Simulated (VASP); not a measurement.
# CaPb (Fm-3m) in VASP: notebook, part 2 of 2

VASP 6.6.1.

### 4 Relaxation of cell and atoms, r2SCAN, target pressure 30 GPa, at which the enthalpy is minimised

The input, POSCAR:

```
CaPb
1.0
    0.0000000000      3.0900000000      3.0900000000
    3.0900000000      0.0000000000      3.0900000000
    3.0900000000      3.0900000000      0.0000000000
Ca Pb
1 1
Direct
    0.0000000000      0.0000000000      0.0000000000
    0.5000000000      0.5000000000      0.5000000000
```

The input, INCAR.step1:

```
SYSTEM = CaPb
ALGO = Normal
EDIFF = 1E-5
EDIFFG = -0.005
ENCUT = 550
GGA = PE
GGA_COMPAT = .FALSE.
IBRION = 2
ISIF = 3
ISMEAR = -1
LASPH = .TRUE.
LCHARG = .FALSE.
LREAL = .FALSE.
LWAVE = .TRUE.
NELM = 120
NELMIN = 4
NSW = 100
PREC = Accurate
SIGMA = 0.1
```

The input, INCAR.step2:

```
SYSTEM = CaPb
ALGO = Normal
EDIFF = 1E-7
EDIFFG = -0.03
ENCUT = 550
GGA_COMPAT = .FALSE.
IBRION = 2
ISIF = 3
ISMEAR = -1
ISTART = 1
LASPH = .TRUE.
LCHARG = .FALSE.
LMIXTAU = .TRUE.
LREAL = .FALSE.
LWAVE = .FALSE.
METAGGA = R2SCAN
NELM = 120
NELMIN = 4
NSW = 80
PREC = Accurate
PSTRESS = 300.0
SIGMA = 0.1
```

The input, KPOINTS:

```
k-points
0
G
  6 6 6
  0 0 0
```

Potentials or basis: VASP PAW PBE potentials, release 64 (Ca_sv, Pb_d).

Launch:

```console
> cat potpaw_PBE.64/Ca_sv/POTCAR potpaw_PBE.64/Pb_d/POTCAR > POTCAR
> cp INCAR.step1 INCAR
> mpirun -np 1 vasp_std > vasp.out
> cp INCAR.step2 INCAR
> mpirun -np 1 vasp_std > vasp.out
```

OUTCAR:

```text
SYSTEM = CaPb
   EDIFF = 1E-7
   EDIFFG = -0.03
   ENCUT = 550
   IBRION = 2
   ISIF = 3
   ISMEAR = -1
   ISTART = 1
   LASPH = .TRUE.
   LREAL = .FALSE.
   METAGGA = R2SCAN
   NELM = 120
   NELMIN = 4
   NSW = 80
   PREC = Accurate
   PSTRESS = 300.0

 ion  position               nearest neighbor table
   1  0.000  0.000  0.000-   2 3.09   2 3.09   2 3.09   2 3.09   2 3.09   2 3.09
   2  0.500  0.500  0.500-   1 3.09   1 3.09   1 3.09   1 3.09   1 3.09   1 3.09

  LATTYP: Found a face centered cubic cell.
 ALAT       =     6.1800000000

  Lattice vectors:

 A1 = (   0.0000000000,   3.0900000000,   3.0900000000)
 A2 = (   3.0900000000,   0.0000000000,   3.0900000000)
 A3 = (   3.0900000000,   3.0900000000,   0.0000000000)

Analysis of symmetry for initial positions (statically):
=====================================================================
 Subroutine PRICEL returns:
 Original cell was already a primitive cell.

 Routine SETGRP: Setting up the symmetry group for a
 face centered cubic supercell.

 Subroutine GETGRP returns: Found 48 space group operations
 (whereof 48 operations were pure point group operations)
 out of a pool of 48 trial point group operations.

The static configuration has the point symmetry O_h .
[... 154 lines left out ...]

------------------------ aborting loop because EDIFF is reached ----------------------------------------

  FORCE on cell =-STRESS in cart. coord.  units (eV):
  Direction    XX          YY          ZZ          XY          YZ          ZX
  --------------------------------------------------------------------------------------
  -------------------------------------------------------------------------------------
  Total        2.4078677      2.4078677      2.4078677      0.0000000      0.0000000      0.0000000
  in kB       65.3789236     65.3789236     65.3789236      0.0000000      0.0000000      0.0000000
  external PRESSURE =    -234.6210764 kB  Pullay stress =     300.0000000 kB
[... 25 lines left out ...]
--------------------------------------- Ionic step        2  -------------------------------------------

 number of electron      24.0000001 magnetization

 E-fermi :  12.6328     XC(G=0): -14.1161

 val. band max:       12.5422768818   @ k =   0.5000   0.1667   0.0000
 cond. band min:      12.6886851888   @ k =  -0.3333   0.5000   0.1667
 fundamental gap:      0.1464083070
 Fermi energy:        12.6327674253

 k-point     1 :       0.0000    0.0000    0.0000
  band No.  band energies     occupation
      1     -28.7124      2.00000
      2      -8.9692      2.00000
      3      -8.9692      2.00000
      4      -8.9692      2.00000
      5      -6.3137      2.00000
      6      -6.3137      2.00000
[... 406 lines left out ...]
--------------------------------------- Ionic step        5  -------------------------------------------

 number of electron      24.0000001 magnetization

 Free energy of the ion-electron system (eV)
  ---------------------------------------------------
  ext. energy  EPLUGINS =         0.00000000
  ---------------------------------------------------
  free energy    TOTEN  =       -62.26904084 eV

  energy without entropy =      -62.18548222  energy(sigma->0) =      -62.22726153

 E-fermi :   7.3061     XC(G=0): -11.5363

 val. band max:        7.1028760696   @ k =   0.5000   0.0000   0.0000
 cond. band min:       7.3063868834   @ k =  -0.3333   0.1667   0.0000
 fundamental gap:      0.2035108139
 Fermi energy:         7.3060916735

 k-point     1 :       0.0000    0.0000    0.0000
  band No.  band energies     occupation
      1     -34.5221      2.00000
      2     -14.7620      2.00000
      3     -14.7620      2.00000
      4     -14.7620      2.00000
      5     -10.3536      2.00000
      6     -10.3536      2.00000
[... 326 lines left out ...]
  energy  without entropy=      -62.1854822161  energy(sigma->0) =      -62.22726153

  enthalpy is  TOTEN    =       -53.7876112530 eV   P V=        8.4814295906

 reached required accuracy - stopping structural energy minimisation
```

Run time: 3.7 min. Hardware: 1 thread of Intel Xeon 6975P-C (Granite Rapids), shared host; peak memory 0.24 GiB.

What came out:

```
Free energy                                                : -62.2690 eV
Relaxed volume                                             : 22.65 Å³/atom
Relaxed cell                                               : a = 4.001 Å, b = 4.001 Å, c = 4.001 Å, α = 60.00°, β = 60.00°, γ = 60.00°
Space group after relaxing (to 0.1 Å)                      : Fm-3m (No. 225)
Energy change on relaxing (the run minimises the enthalpy) : +686.3 meV/atom
Ionic steps                                                : 5
Pressure after relaxing                                    : 30.0 GPa
Band gap on the k mesh                                     : zero (bands 12 and 13 overlap by 3.71 eV)
```

The path:
```
step  energy change (eV)  largest force (eV/Å)  pressure (GPa)  volume (Å³)
   1              0.0000                0.0000            6.54        59.01
   2              8.7213                0.0000          150.31        29.27
   3              1.1032                0.0000           25.76        46.85
   4              1.2865                0.0000           28.66        45.77
   5              1.3727                0.0000           30.01        45.30
```

Final structure:
```cif
data_structure
_symmetry_space_group_name_H-M 'P 1'
_symmetry_Int_Tables_number 1
_cell_length_a 4.0012
_cell_length_b 4.0012
_cell_length_c 4.0012
_cell_angle_alpha 60.000
_cell_angle_beta 60.000
_cell_angle_gamma 60.000
_cell_volume 45.30
loop_
_atom_site_label
_atom_site_type_symbol
_atom_site_fract_x
_atom_site_fract_y
_atom_site_fract_z
_atom_site_occupancy
Ca1 Ca 0.00000 0.00000 0.00000 1
Pb1 Pb 0.50000 0.50000 0.50000 1
```

Levels at points of the mesh, in eV from the Fermi level:
| k point | band 7 | band 8 | band 9 | band 10 | band 11 | band 12 | band 13 | band 14 | band 15 | band 16 |
| --- | --- | --- | --- | --- | --- | --- | --- | --- | --- | --- |
| (0.00, 0.00, 0.00) | -17.55 | -17.55 | -17.55 | -11.08 | 3.20 | 3.20 | 3.20 | 3.77 | 3.77 | 3.77 |
| (0.50, 0.00, 0.00) | -17.47 | -17.42 | -17.42 | -8.64 | -4.13 | -0.20 | -0.20 | 4.95 | 4.95 | 5.39 |
| (0.50, 0.50, 0.00) | -17.60 | -17.41 | -17.41 | -8.98 | -2.80 | 0.86 | 0.86 | 1.00 | 5.30 | 5.77 |

Caveat: the cell is relaxed towards a set pressure, so the run minimises the enthalpy, not the energy; the volume moved by over 15 % at a fixed basis, so the end points are rough; the PAW data sets were made with another functional, which shifts forces and pressure a little; spin-orbit coupling is left out, which moves the levels of the heavy elements.

### 5 Summary

| cell | gap on the mesh (eV) | pressure (GPa) |
| --- | --- | --- |
| relaxed to 10 GPa | none | 10.0 |
| relaxed to 20 GPa | none | 19.9 |
| relaxed to 30 GPa | none | 30.0 |

Alike in all rows: task relaxation of cell and atoms; level r2SCAN; potentials or basis VASP PAW PBE potentials, release 64 (Ca_sv, Pb_d); no spin polarisation; k mesh 6 × 6 × 6; cutoff (eV) 550; smearing fermi-dirac 0.1 eV.

Caveats: the cell is relaxed towards a set pressure, so the run minimises the enthalpy, not the energy; the PAW data sets were made with another functional, which shifts forces and pressure a little; spin-orbit coupling is left out, which moves the levels of the heavy elements; the volume moved by over 15 % at a fixed basis, so the end points are rough (at least some runs).

Total energies depend on the potentials used, so only differences within one code and one set of settings carry meaning.
